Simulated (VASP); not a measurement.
# Te2W in VASP: single point with PBEsol+D4

Aim: the single point of Te2W with PBEsol+D4.

All numbers are computed with VASP 6.6.1; they aren't measurements. Logs are shortened: lines on timing, memory, paths and dates and some standing lists are left out, and cuts for length are marked.

## 1. The structure

The cell holds a slab with vacuum, 3 atoms: a = 3.411 Å, b = 3.411 Å, c = 25.320 Å, α = 90.00°, β = 90.00°, γ = 120.00°.

The cell was built by a generator and needn't be a form met in nature.

## 2. Single point, PBEsol+D4

INCAR reads:

```
PREC     = Accurate       # precision mode
ENCUT    = 520            # plane-wave cutoff, eV
EDIFF    = 1E-6           # SCF threshold, eV
ISMEAR   = 0              # smearing method
SIGMA    = 0.04           # smearing width, eV
LREAL    = F              # projectors in reciprocal space
LASPH    = T              # aspherical terms in the spheres
NELM     = 100            # most SCF steps
ALGO     = Normal         # electronic algorithm
ISIF     = 2              # what is computed and relaxed
LWAVE    = F              # write WAVECAR
LCHARG   = F              # write CHGCAR
LDIPOL   = T            
IDIPOL   = 3            
DIPOL    = 0.5 0.5 0.370
GGA      = PS             # functional
IVDW     = 13             # dispersion correction
NBANDS   = 20             # bands
```

KPOINTS reads:

```
Automatic mesh
0
Gamma
  12 12 1
```

POSCAR reads:

```
Te2W
1.0
    3.4112733953      0.0000000000      0.0000000000
   -1.7056366976      2.9542494195      0.0000000000
    0.0000000000      0.0000000000     25.3200000000
Te W
2 1
Direct
    0.6666666667      0.3333333333      0.2968080505
    0.6666666667      0.3333333333      0.4422085342
    0.3333333333      0.6666666667      0.3695732991
```

Potentials or basis: VASP PAW PBE potentials, release 64 (Te, W_sv).

The run is started by

```
$ cat potpaw_PBE.64/Te/POTCAR potpaw_PBE.64/W_sv/POTCAR > POTCAR
$ mpirun -np 1 vasp_std > vasp.out
```

OUTCAR:

```text
PREC = Accurate
   ENCUT = 520
   EDIFF = 1E-6
   ISMEAR = 0
   LREAL = F
   LASPH = T
   NELM = 100
   ISIF = 2
   GGA = PS
   IVDW = 13

 ion  position               nearest neighbor table
   1  0.667  0.333  0.297-   3 2.70   3 2.70   3 2.70   2 3.68
   2  0.667  0.333  0.442-   3 2.69   3 2.69   3 2.69   1 3.68
   3  0.333  0.667  0.370-   2 2.69   2 2.69   2 2.69   1 2.70   1 2.70   1 2.70

  LATTYP: Found a hexagonal cell.
 ALAT       =     3.4112733953
 C/A-ratio  =     7.4224481787

  Lattice vectors:

 A1 = (   3.4112733953,   0.0000000000,   0.0000000000)
 A2 = (  -1.7056366976,   2.9542494195,   0.0000000000)
 A3 = (   0.0000000000,   0.0000000000,  25.3200000000)

Analysis of symmetry for initial positions (statically):
=====================================================================
 Subroutine PRICEL returns:
 Original cell was already a primitive cell.

 Routine SETGRP: Setting up the symmetry group for a
 hexagonal supercell.

 Subroutine GETGRP returns: Found  6 space group operations
 (whereof  6 operations were pure point group operations)
 out of a pool of 24 trial point group operations.

The static configuration has the point symmetry C_3v.

Analysis of symmetry for dynamics (positions and initial velocities):
=====================================================================
 Subroutine PRICEL returns:
 Original cell was already a primitive cell.

 Routine SETGRP: Setting up the symmetry group for a
 hexagonal supercell.

 Subroutine GETGRP returns: Found  6 space group operations
 (whereof  6 operations were pure point group operations)
 out of a pool of 24 trial point group operations.

The dynamic configuration has the point symmetry C_3v.

 Subroutine INISYM returns: Found  6 space group operations
 (whereof  6 operations are pure point group operations),
 and found     1 'primitive' translations

----------------------------------------------------------------------------------------

                                     Primitive cell

  volume of cell :     255.1687

  direct lattice vectors                    reciprocal lattice vectors
     3.411273395  0.000000000  0.000000000     0.293145663  0.169247727  0.000000000
    -1.705636698  2.954249419  0.000000000     0.000000000  0.338495455  0.000000000
     0.000000000  0.000000000 25.320000000     0.000000000  0.000000000  0.039494471

  length of vectors
     3.411273395  3.411273395 25.320000000     0.338495455  0.338495455  0.039494471

  position of ions in fractional coordinates (direct lattice)
     0.666666667  0.333333333  0.296808050
     0.666666667  0.333333333  0.442208534
     0.333333333  0.666666667  0.369573299

  ion indices of the primitive-cell ions
   primitive index   ion index
                 1           1
                 2           2
                 3           3

----------------------------------------------------------------------------------------

 KPOINTS: Automatic mesh

Automatic generation of k-mesh.
 Grid dimensions read from file:
 generate k-points for:   12   12    1

 Generating k-lattice:

  Cartesian coordinates                     Fractional coordinates (reciprocal lattice)
     0.024428805  0.014103977  0.000000000     0.083333333  0.000000000  0.000000000
     0.000000000  0.028207955  0.000000000     0.000000000  0.083333333  0.000000000
     0.000000000  0.000000000  0.039494471     0.000000000  0.000000000  1.000000000

  Length of vectors
     0.028207955  0.028207955  0.039494471

  Shift w.r.t. Gamma in fractional coordinates (k-lattice)
     0.000000000  0.000000000  0.000000000

 Subroutine IBZKPT returns following result:
 ===========================================

 Found     19 irreducible k-points:

 Following reciprocal coordinates:
            Coordinates               Weight
  0.000000  0.000000  0.000000      1.000000
  0.083333  0.000000  0.000000      6.000000
  0.166667  0.000000  0.000000      6.000000
  0.250000 -0.000000  0.000000      6.000000
  0.333333  0.000000  0.000000      6.000000
  0.416667 -0.000000  0.000000      6.000000
[... 11 lines left out ...]
  0.333333  0.250000  0.000000     12.000000
  0.333333  0.333333  0.000000      2.000000
   k-points           NKPTS =     19   k-points in BZ     NKDIM =     19   number of bands    NBANDS=     20
   number of dos      NEDOS =    301   number of ions     NIONS =      3
   total plane-waves  NPLWV = 150528
   dimension x,y,z NGX =    28 NGY =   28 NGZ =  192
   dimension x,y,z NGXF=    56 NGYF=   56 NGZF=  384
   ions per type =               2   1
   NGX,Y,Z   is equivalent  to a cutoff of  13.65, 13.65, 12.61 a.u.
   NGXF,Y,Z  is equivalent  to a cutoff of  27.29, 27.29, 25.21 a.u.
 SYSTEM =  unknown system
   PREC   = accura    normal or accurate (medium, high low for compatibility)
   ISTART =      0    job   : 0-new  1-cont  2-samecut
   ICHARG =      2    charge: 1-file 2-atom 10-const
   ISPIN  =      1    spin polarized calculation?
   LNONCOLLINEAR =      F non collinear calculations
   LSORBIT =      F    spin-orbit coupling
   LASPH  =      T    aspherical Exc in radial PAW
   ENCUT  =  520.0 eV  38.22 Ry    6.18 a.u.   6.34  6.34 47.08*2*pi/ulx,y,z
   NELM   =    100;   NELMIN=  2; NELMDL= -5     # of ELM steps
   EDIFF  = 0.1E-05   stopping-criterion for ELM
   LREAL  =      F    real-space projection
   EDIFFG = 0.1E-04   stopping-criterion for IOM
   NSW    =      0    number of steps for IOM
   IBRION =     -1    ionic relax: 0-MD 1-quasi-New 2-CG
   NFREE  =      0    steps in history (QN), initial steepest desc. (CG)
   ISIF   =      2    stress and relaxation
   ISYM   =      2    0-nonsym 1-usesym 2-fastsym
   POTIM  = 0.5000    time-step for ionic-motion
   TEBEG  =    0.0;   TEEND  =   0.0 temperature during run
   PSTRESS=    0.0 pullay stress
   NELECT =      26.0000    total number of electrons
   NUPDOWN=      -1.0000    fix difference up-down
   EMIN   =  10.00;   EMAX   =-10.00  energy-range for DOS
   EFERMI =   0.00;   METHOD = LEGACY
   ISMEAR =     0;   SIGMA  =   0.04  broadening in eV -4-tet -1-fermi 0-gaus
   EFERMI_NEDOS =   21; number of points for ismear=-14 and -15
   IALGO  =     38    algorithm
   IMIX   =      4    mixing-type and parameters
     AMIX     =   0.40;   BMIX     =  1.00
     AMIX_MAG =   1.60;   BMIX_MAG =  1.00
  volume/ion in A,a.u.               =      85.06       573.99
  Fermi-wavevector in a.u.,A,eV,Ry     =   0.764640  1.444959  7.954970  0.584674
  Thomas-Fermi vector in A             =   1.864586
   LORBIT       =      0    0 simple, 1 ext, 2 COOP (PROOUT), +10 PAW based schemes
   GGA     = PS    functional components
   LHFCALC =     F    Hartree Fock is set to
   AEXX    =    0.0000 exact exchange contribution
   IVDW    =    13    specifies the selected vdW correction
   LEPSILON=     F    determine dielectric tensor
   LRPA    =     F    only Hartree local field effects (RPA)
 non-spin polarized calculation
 Gauss-broadening in eV      SIGMA  =   0.04
  energy-cutoff  :      520.00
  volume of cell :      255.17
 maximum number of plane-waves:      6919
 NGX is ok and might be reduce to    28
   NGX = 13   NGY = 13   NGZ = 95

 number of electron      25.9999999 magnetization

 dipolmoment           0.000000      0.000000      0.000230 electrons x Angstroem

 Free energy of the ion-electron system (eV)
  ---------------------------------------------------
  ext. energy  EPLUGINS =         0.00000000
  ---------------------------------------------------
  free energy    TOTEN  =       -20.98890565 eV

  energy without entropy =      -20.98890565  energy(sigma->0) =      -20.98890565

 E-fermi :  -0.8162     XC(G=0):  -3.4773

 val. band max:       -1.0253342888   @ k =   0.3333   0.3333   0.0000
 cond. band min:       0.2483166619   @ k =   0.1667   0.1667   0.0000
 fundamental gap:      1.2736509507
 Fermi energy:        -0.8161697558

 k-point     1 :       0.0000    0.0000    0.0000
  band No.  band energies     occupation
      1     -74.7571      2.00000
      2     -39.0609      2.00000
      3     -38.9059      2.00000
      4     -38.9059      2.00000
      5     -14.5151      2.00000
      6     -13.3527      2.00000
[... 12 lines left out ...]
     19       3.2791      0.00000
     20       3.7949      0.00000

 k-point     2 :       0.0833    0.0000    0.0000
  band No.  band energies     occupation
      1     -74.7567      2.00000
      2     -39.0587      2.00000
      3     -38.9165      2.00000
      4     -38.9084      2.00000
      5     -14.3985      2.00000
      6     -13.2738      2.00000
[... 12 lines left out ...]
     19       3.4112      0.00000
     20       3.9307      0.00000

 k-point     3 :       0.1667    0.0000    0.0000
  band No.  band energies     occupation
      1     -74.7556      2.00000
      2     -39.0529      2.00000
      3     -38.9453      2.00000
      4     -38.9152      2.00000
      5     -14.0579      2.00000
      6     -13.0435      2.00000
[... 12 lines left out ...]
     19       3.7881      0.00000
     20       4.2777      0.00000

 k-point     4 :       0.2500   -0.0000    0.0000
  band No.  band energies     occupation
      1     -74.7541      2.00000
      2     -39.0449      2.00000
      3     -38.9843      2.00000
      4     -38.9246      2.00000
      5     -13.5231      2.00000
      6     -12.6846      2.00000
[... 314 lines left out ...]
 k-point    18 :       0.3333    0.2500    0.0000
  band No.  band energies     occupation
      1     -74.7505      2.00000
      2     -39.0347      2.00000
      3     -39.0260      2.00000
      4     -38.9880      2.00000
      5     -11.6373      2.00000
      6     -11.4765      2.00000
[... 12 lines left out ...]
     19       4.8142      0.00000
     20       6.0017      0.00000

 k-point    19 :       0.3333    0.3333    0.0000
  band No.  band energies     occupation
      1     -74.7503      2.00000
      2     -39.0249      2.00000
      3     -39.0224      2.00000
      4     -39.0068      2.00000
      5     -11.4929      2.00000
      6     -11.3839      2.00000
[... 12 lines left out ...]
     19       4.2466      0.00000
     20       6.0306      0.00000

------------------------ aborting loop because EDIFF is reached ----------------------------------------

 vacuum level on the upper side and lower side of the slab       (xc-potential included)        -0.006        -0.010

  DFT-D4 for vdW energy calculation

  Edisp (eV):   -0.71578

  FORCE on cell =-STRESS in cart. coord.  units (eV):
  Direction    XX          YY          ZZ          XY          YZ          ZX
  --------------------------------------------------------------------------------------
  -------------------------------------------------------------------------------------
  Total       1.33699     1.33699     0.20101     0.00000     0.00000     0.00000
  in kB       8.39483     8.39483     1.26215     0.00000     0.00000     0.00000
  external pressure =        6.02 kB  Pullay stress =        0.00 kB

 VOLUME and BASIS-vectors are now :
 -----------------------------------------------------------------------------
  energy-cutoff  :      520.00
  volume of cell :      255.17
      direct lattice vectors                 reciprocal lattice vectors
     3.411273395  0.000000000  0.000000000     0.293145663  0.169247727  0.000000000
    -1.705636698  2.954249419  0.000000000     0.000000000  0.338495455  0.000000000
     0.000000000  0.000000000 25.320000000     0.000000000  0.000000000  0.039494471

 POSITION                                       TOTAL-FORCE (eV/Angst)
 -----------------------------------------------------------------------------------
      1.70564      0.98475      7.51518        -0.000000      0.000000     -0.035413
      1.70564      0.98475     11.19672         0.000000      0.000000      0.076905
     -0.00000      1.96950      9.35760         0.000000     -0.000000     -0.041492
 -----------------------------------------------------------------------------------
    total drift:                                0.000000     -0.000000     -0.000185

  FREE ENERGIE OF THE ION-ELECTRON SYSTEM (eV)
  ---------------------------------------------------
  free  energy   TOTEN  =       -21.7046897715 eV

  energy  without entropy=      -21.7046897715  energy(sigma->0) =      -21.70468977

 vacuum level on the upper side and lower side of the slab         3.659         3.655
```

Wall time 1.9 min (1 thread of AMD EPYC 9R45 (Zen 5), shared host); peak memory 0.39 GiB.

What came out:

- Free energy: -21.7047 eV
- Largest force: 0.077 eV/Å
- Band gap on the k mesh: 1.27 eV, indirect (least direct gap 1.51 eV)
- Dispersion energy per atom: -0.239 eV

Forces in eV/Å, atoms in the order of the input:
```
Te   0.000  0.000 -0.035
Te   0.000  0.000  0.077
W    0.000  0.000 -0.041
```

Caveat: the PAW data sets were made with another functional, which shifts forces and pressure a little; spin-orbit coupling is left out, which moves the levels of the heavy elements.
